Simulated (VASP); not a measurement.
## A VASP 6.6.1 single-point calculation on BN

INCAR

```
LDAUU = 4 4 4
LREAL = .FALSE.
LCHARG = .FALSE.
LASPH = .TRUE.
LWAVE = .FALSE.
EDIFF = 1E-7
NELM = 50
METAGGA = R2SCAN
NBANDS = 11
NSW = 0
LDAU = .TRUE.
ISIF = 2
ENCUT = 520
PREC = Accurate
LDAUTYPE = 2
ALGO = Normal
IBRION = -1
SIGMA = 0.01
LDAUL = 2 2 2
ISMEAR = 0
```

KPOINTS

```
KPOINTS created by Atomic Simulation Environment
0
Gamma
12 12 12
0 0 0
```

POSCAR

```
B  N
 1.0000000000000000
     0.0000000000000000    1.7283676755999999    1.7283676755999999
     1.7283676755999999    0.0000000000000000    1.7283676755999999
     1.7283676755999999    1.7283676755999999    0.0000000000000000
 B   N
   1   1
Cartesian
  0.0000000000000000  0.0000000000000000  0.0000000000000000
  1.7283676755999999  1.7283676755999999  1.7283676755999999
```

The recommended PBE PAW datasets give the neutral cell 8 valence electrons.

Command

```
mpirun -np 1 vasp_std
```

OSZICAR

```
N       E                     dE             d eps       ncg     rms          rms(c)
DAV:   1     0.950657910621E+01    0.95066E+01   -0.50325E+03  1624   0.744E+02
DAV:   2    -0.181248374028E+02   -0.27631E+02   -0.26416E+02  1891   0.166E+02
DAV:   3    -0.186519871715E+02   -0.52715E+00   -0.52607E+00  1890   0.190E+01
DAV:   4    -0.186524891336E+02   -0.50196E-03   -0.50195E-03  1734   0.653E-01
DAV:   5    -0.186524893771E+02   -0.24354E-06   -0.24353E-06  1869   0.149E-02    0.632E+00
DAV:   6    -0.153484502835E+02    0.33040E+01   -0.26226E+00  1638   0.869E+00    0.287E+00
DAV:   7    -0.153961462331E+02   -0.47696E-01   -0.26112E-01  1770   0.363E+00    0.163E+00
DAV:   8    -0.154163147546E+02   -0.20169E-01   -0.28963E-02  1737   0.121E+00    0.298E-01
DAV:   9    -0.154153411873E+02    0.97357E-03   -0.71592E-03  1767   0.467E-01    0.682E-02
DAV:  10    -0.154153674505E+02   -0.26263E-04   -0.14337E-04  1734   0.122E-01    0.415E-02
DAV:  11    -0.154153734141E+02   -0.59636E-05   -0.12353E-04  1716   0.717E-02    0.178E-03
DAV:  12    -0.154153739647E+02   -0.55063E-06   -0.26868E-06  1806   0.161E-02    0.282E-03
DAV:  13    -0.154153741153E+02   -0.15053E-06   -0.12346E-07  1716   0.382E-03    0.861E-04
DAV:  14    -0.154153741394E+02   -0.24150E-07   -0.31846E-09   864   0.563E-04
   1 F= -.15415374E+02 E0= -.15415374E+02  d E =-.611475E-39
```

From OUTCAR

```
k-points           NKPTS =     72   k-points in BZ     NKDIM =     72   number of bands    NBANDS=     11

   NELECT =       8.0000    total number of electrons

   dimension x,y,z NGX =    18 NGY =   18 NGZ =   18
   dimension x,y,z NGXF=    36 NGYF=   36 NGZF=   36

  energy-cutoff  :      520.00
  volume of cell :       10.33
      direct lattice vectors                 reciprocal lattice vectors
     0.000000000  1.728367676  1.728367676    -0.289290298  0.289290298  0.289290298
     1.728367676  0.000000000  1.728367676     0.289290298 -0.289290298  0.289290298
     1.728367676  1.728367676  0.000000000     0.289290298  0.289290298 -0.289290298

 k-points in reciprocal lattice and weights: KPOINTS created by Atomic Simulation Env
   0.00000000  0.00000000  0.00000000       0.001
   0.08333333  0.00000000  0.00000000       0.005
   0.16666667  0.00000000  0.00000000       0.005
   0.25000000  0.00000000  0.00000000       0.005
   0.33333333  0.00000000  0.00000000       0.005
   0.41666667  0.00000000  0.00000000       0.005
   0.50000000  0.00000000  0.00000000       0.002
   0.08333333  0.08333333  0.00000000       0.003
   ...

 E-fermi :  10.9027

 k-point     1 :       0.0000    0.0000    0.0000
  band No.  band energies     occupation
      1     -13.3372      2.00000
      2       9.8717      2.00000
      3       9.8717      2.00000
      4       9.8717      2.00000
      5      21.3075      0.00000
      6      24.2950      0.00000
      7      24.2950      0.00000
      8      24.2950      0.00000
      9      30.3703      0.00000
     10      30.3703      0.00000
     11      30.3703      0.00000

 k-point     2 :       0.0833    0.0000    0.0000
  band No.  band energies     occupation
      1     -13.1286      2.00000
      2       8.9676      2.00000
      3       9.8509      2.00000
      4       9.8509      2.00000
      5      21.5415      0.00000
      6      23.5194      0.00000
      7      23.5194      0.00000
      8      24.1206      0.00000
      9      29.9262      0.00000
     10      30.9103      0.00000
     11      30.9103      0.00000

 k-point     3 :       0.1667    0.0000    0.0000
  band No.  band energies     occupation
      1     -12.5082      2.00000
      2       6.7215      2.00000
      3       9.8135      2.00000
      4       9.8135      2.00000
      5      21.4065      0.00000
      6      21.7749      0.00000
      7      21.7749      0.00000
      8      24.2798      0.00000
      9      29.8411      0.00000
     10      32.4282      0.00000
     11      32.4282      0.00000

 k-point     4 :       0.2500    0.0000    0.0000
  band No.  band energies     occupation
      1     -11.4966      2.00000
      2       3.8909      2.00000
      3       9.8115      2.00000
      4       9.8115      2.00000
      5      19.8568      0.00000
      6      19.8568      0.00000
      7      20.5713      0.00000
      8      25.0079      0.00000
      9      30.7218      0.00000
     10      34.7955      0.00000
     11      34.7955      0.00000

 k-point     5 :       0.3333    0.0000    0.0000
  band No.  band energies     occupation
      1     -10.1505      2.00000
      2       1.0103      2.00000
      3       9.8791      2.00000
      4       9.8791      2.00000
      5      18.2046      0.00000
      6      18.2046      0.00000
      7      19.7548      0.00000
      8      25.6192      0.00000
      9      32.3914      0.00000
     10      37.8996      0.00000
     11      37.8996      0.00000

 ...

  Total        0.8566850      0.8566850      0.8566850     -0.0000000     -0.0000000      0.0000000
  in kB      132.9209185    132.9209185    132.9209185     -0.0000000     -0.0000000      0.0000000
  external PRESSURE =     132.9209185 kB  Pullay stress =       0.0000000 kB

 POSITION                                       TOTAL-FORCE (eV/Angst)
 -----------------------------------------------------------------------------------
      0.00000      0.00000      0.00000         0.000000     -0.000000      0.000000
      1.72837      1.72837      1.72837        -0.000000      0.000000     -0.000000
 -----------------------------------------------------------------------------------
    total drift:                               -0.000000     -0.000000     -0.000000

  FREE ENERGIE OF THE ION-ELECTRON SYSTEM (eV)
  ---------------------------------------------------
  free  energy   TOTEN  =       -15.4153741394 eV

  energy  without entropy=      -15.4153741394  energy(sigma->0) =      -15.41537414
```

It converged. Results: gap between bands v and c on the k mesh 1.57 eV; least direct gap on the k mesh 6.63 eV; pressure 13.3 GPa. Band v is the last that the valence electrons fill when counted band by band, and c is the next.

One setting is odd (wrong count of Hubbard values), but here it hardly changes the result.

On sound settings r²SCAN gives a gap of 1.57 eV on its mesh and a pressure of 13.3 GPa for the intended cell. This run's energy (σ→0) differs from it by 0 meV an atom.

The run took about 27 s on one core of a shared host (Intel Xeon Platinum 8488C) and held 0.12 GiB at most.
